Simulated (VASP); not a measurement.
All values below come from LDA (Ceperley-Alder, Perdew-Zunger), VASP's LDA PAW potentials (set 64) (plane waves; VASP).

VASP input:

INCAR:
```
SYSTEM = Ge
PREC = Accurate
ENCUT = 500
EDIFF = 1E-6
NELM = 100
ALGO = Normal
LREAL = .FALSE.
LASPH = .TRUE.
ISMEAR = 0
SIGMA = 0.05
LMAXMIX = 4
LWAVE = .FALSE.
LCHARG = .FALSE.
IBRION = 2
ISIF = 3
NSW = 40
EDIFFG = -0.02
PSTRESS = 300
```

### POSCAR
```
Ge
1
   -0.0000000000     2.6476082880     2.6476082880
    2.6476082880    -0.0000000000     2.6476082880
    2.6476082880     2.6476082880    -0.0000000000
Ge
2
Direct
  0.0000000000   0.0000000000   0.0000000000
  0.2500000000   0.2500000000   0.2500000000
```

### KPOINTS
```
Automatic mesh
0
Gamma
9 9 9
0 0 0
```

POTCAR, in this order: Ge_d (LDA.64 set). Program: vasp_std.

The run wrote:

File OUTCAR:
```
 ion  position               nearest neighbor table
   1  0.000  0.000  0.000-   2 2.29   2 2.29   2 2.29   2 2.29
   2  0.250  0.250  0.250-   1 2.29   1 2.29   1 2.29   1 2.29
  LATTYP: Found a face centered cubic cell.
 ALAT       =     5.2952165760
 Subroutine PRICEL returns:
 Original cell was already a primitive cell.
 Subroutine GETGRP returns: Found 48 space group operations
The static configuration has the point symmetry T_d .
 The point group associated with its full space group is O_h .
The dynamic configuration has the point symmetry T_d .
 Subroutine INISYM returns: Found 48 space group operations
 Subroutine IBZKPT returns following result:
 Found     35 irreducible k-points:

 Following reciprocal coordinates:
            Coordinates               Weight
  0.000000  0.000000  0.000000      1.000000
  0.111111  0.000000  0.000000      8.000000
  0.222222  0.000000  0.000000      8.000000
  0.333333  0.000000  0.000000      8.000000
  0.444444  0.000000  0.000000      8.000000
  0.111111  0.111111  0.000000      6.000000
  0.222222  0.111111  0.000000     24.000000
  0.333333  0.111111  0.000000     24.000000
...
```

OSZICAR:
```
       N       E                     dE             d eps       ncg     rms          rms(c)
DAV:   1     0.154774580137E+03    0.15477E+03   -0.14951E+04  1334   0.434E+03
DAV:   2     0.846823983971E+01   -0.14631E+03   -0.14319E+03  1268   0.514E+02
DAV:   3    -0.976082815933E+01   -0.18229E+02   -0.18067E+02  1378   0.140E+02
DAV:   4    -0.102686098656E+02   -0.50778E+00   -0.50655E+00  1424   0.270E+01
DAV:   5    -0.102766769556E+02   -0.80671E-02   -0.80662E-02  1412   0.342E+00    0.432E+00
DAV:   6    -0.100859401779E+02    0.19074E+00   -0.75314E-02  1356   0.166E+00    0.248E+00
DAV:   7    -0.999432506206E+01    0.91615E-01   -0.14403E-01  1420   0.255E+00    0.165E-01
DAV:   8    -0.999504215817E+01   -0.71710E-03   -0.68555E-03  1362   0.688E-01    0.487E-02
DAV:   9    -0.999504211514E+01    0.43029E-07   -0.20346E-04  1426   0.967E-02    0.278E-02
DAV:  10    -0.999503917670E+01    0.29384E-05   -0.99522E-06  1418   0.372E-02    0.455E-03
DAV:  11    -0.999503864241E+01    0.53429E-06   -0.11673E-06   924   0.107E-02
   1 F= -.30447656E+01 E0= -.30447603E+01  d E =-.304477E+01
       N       E                     dE             d eps       ncg     rms          rms(c)
DAV:   1    -0.185551517172E+02   -0.85601E+01   -0.10426E+02  1654   0.191E+02    0.200E+01
DAV:   2    -0.109459491755E+02    0.76092E+01   -0.12564E+01  1632   0.120E+02    0.893E+00
DAV:   3    -0.886340934779E+01    0.20825E+01   -0.19723E+00  1668   0.308E+01    0.313E+00
DAV:   4    -0.864718789213E+01    0.21622E+00   -0.24352E-01  1434   0.732E+00    0.109E+00
DAV:   5    -0.864753784516E+01   -0.34995E-03   -0.80241E-03  1914   0.177E+00    0.421E-01
DAV:   6    -0.864719215884E+01    0.34569E-03   -0.10135E-03  1594   0.521E-01    0.118E-02
DAV:   7    -0.864718933803E+01    0.28208E-05   -0.56695E-05  1646   0.114E-01    0.711E-03
DAV:   8    -0.864718899842E+01    0.33961E-06   -0.14976E-06   924   0.177E-02
   2 F= -.28009316E+01 E0= -.28008155E+01  d E =0.243834E+00
       N       E                     dE             d eps       ncg     rms          rms(c)
DAV:   1    -0.140079384693E+02   -0.53607E+01   -0.67229E+01  1634   0.226E+02    0.120E+01
DAV:   2    -0.108440595481E+02    0.31639E+01   -0.40563E+00  1618   0.430E+01    0.612E+00
DAV:   3    -0.976500678588E+01    0.10791E+01   -0.21151E+00  1646   0.288E+01    0.123E+00
DAV:   4    -0.971351243435E+01    0.51494E-01   -0.13048E-01  1704   0.680E+00    0.733E-01
DAV:   5    -0.969619179643E+01    0.17321E-01   -0.18542E-02  1624   0.264E+00    0.282E-01
DAV:   6    -0.969619379751E+01   -0.20011E-05   -0.56859E-04  1540   0.313E-01    0.445E-02
DAV:   7    -0.969612877490E+01    0.65023E-04   -0.29390E-04  1698   0.401E-01    0.775E-03
DAV:   8    -0.969612948334E+01   -0.70844E-06   -0.84400E-06  1326   0.291E-02
   3 F= -.31107319E+01 E0= -.31106360E+01  d E =-.659663E-01
```

### OUTCAR
```
------------------------ aborting loop because EDIFF is reached ----------------------------------------
  FORCE on cell =-STRESS in cart. coord.  units (eV):
  Direction    XX          YY          ZZ          XY          YZ          ZX
  --------------------------------------------------------------------------------------
  Total        6.5654416      6.5654416      6.5654416      0.0000000      0.0000000      0.0000000
  in kB      299.0909002    299.0909002    299.0909002      0.0000000      0.0000000      0.0000000
  external PRESSURE =      -0.9090998 kB  Pullay stress =     300.0000000 kB
  volume of cell :       35.17
      direct lattice vectors                 reciprocal lattice vectors
     0.000000000  2.600441635  2.600441635    -0.192275033  0.192275033  0.192275033
     2.600441635 -0.000000000  2.600441635     0.192275033 -0.192275033  0.192275033
     2.600441635  2.600441635 -0.000000000     0.192275033  0.192275033 -0.192275033
 POSITION                                       TOTAL-FORCE (eV/Angst)
 -----------------------------------------------------------------------------------
      0.00000      0.00000      0.00000        -0.000000     -0.000000     -0.000000
      1.30022      1.30022      1.30022         0.000000      0.000000      0.000000
 -----------------------------------------------------------------------------------
    total drift:                                0.000000      0.000000      0.000000
  FREE ENERGIE OF THE ION-ELECTRON SYSTEM (eV)
  ---------------------------------------------------
  free  energy   TOTEN  =        -9.6961294833 eV

  energy  without entropy=       -9.6959377021  energy(sigma->0) =       -9.69603359
  enthalpy is  TOTEN    =        -3.1107318946 eV   P V=        6.5853975887

 reached required accuracy - stopping structural energy minimisation
```
(Selected blocks of OUTCAR.)

CONTCAR:
```
Ge
   1.00000000000000
     0.0000000000000000    2.6004416348488602    2.6004416348488602
     2.6004416348488602   -0.0000000000000000    2.6004416348488602
     2.6004416348488602    2.6004416348488602   -0.0000000000000000
  Ge
     2
Direct
     0.0000000000000000    0.0000000000000000    0.0000000000000000
     0.2500000000000000    0.2500000000000000    0.2500000000000000
```

File OUTCAR:
```
 val. band max:        7.5625494445   @ k =   0.0000   0.0000   0.0000

 cond. band min:       7.6346144222   @ k =   0.4444   0.4444   0.0000


 Fermi energy:         7.5906327367

 k-point     1 :       0.0000    0.0000    0.0000
  band No.  band energies     occupation
      1     -17.9526      2.00000
      2     -17.9526      2.00000
      3     -17.9526      2.00000
      4     -17.8922      2.00000
      5     -17.8922      2.00000
      6     -17.4981      2.00000
      7     -17.4981      2.00000
      8     -17.4981      2.00000
      9     -17.4466      2.00000
     10     -17.4466      2.00000
     11      -7.4607      2.00000
     12       7.5625      1.57299
     13       7.5625      1.57299
     14       7.5625      1.57299
     15       9.9174      0.00000
     16      10.1386      0.00000
     17      10.1386      0.00000
     18      10.1386      0.00000

 k-point     2 :       0.1111    0.0000    0.0000
  band No.  band energies     occupation
      1     -17.9665      2.00000
      2     -17.9665      2.00000
      3     -17.9492      2.00000
      4     -17.8726      2.00000
      5     -17.8726      2.00000
      6     -17.5106      2.00000
      7     -17.5106      2.00000
      8     -17.5028      2.00000
      9     -17.4368      2.00000
     10     -17.4368      2.00000
     11      -7.2705      2.00000
     12       5.5593      2.00000
     13       7.1670      2.00000
     14       7.1670      2.00000
     15       9.7256      0.00000
     16      10.6438      0.00000
     17      10.6438      0.00000
     18      11.8477      0.00000

 k-point     3 :       0.2222    0.0000    0.0000
  band No.  band energies     occupation
      1     -17.9842      2.00000
      2     -17.9842      2.00000
      3     -17.9405      2.00000
      4     -17.8420      2.00000
      5     -17.8420      2.00000
      6     -17.5298      2.00000
      7     -17.5298      2.00000
      8     -17.5146      2.00000
      9     -17.4228      2.00000
...
```

Energy and stress use the plane-wave basis of the starting cell.

The compound is Ge in the diamond structure. This run relaxes it under an external pressure of 30 GPa, where the diamond structure is no longer the stable phase: real germanium has by then gone over to denser, metallic phases. The band edges are those on the k-mesh without spin–orbit coupling, which would raise the valence band top enough to matter for so small a gap. Symmetry was kept, so distortions that lower it aren't found.
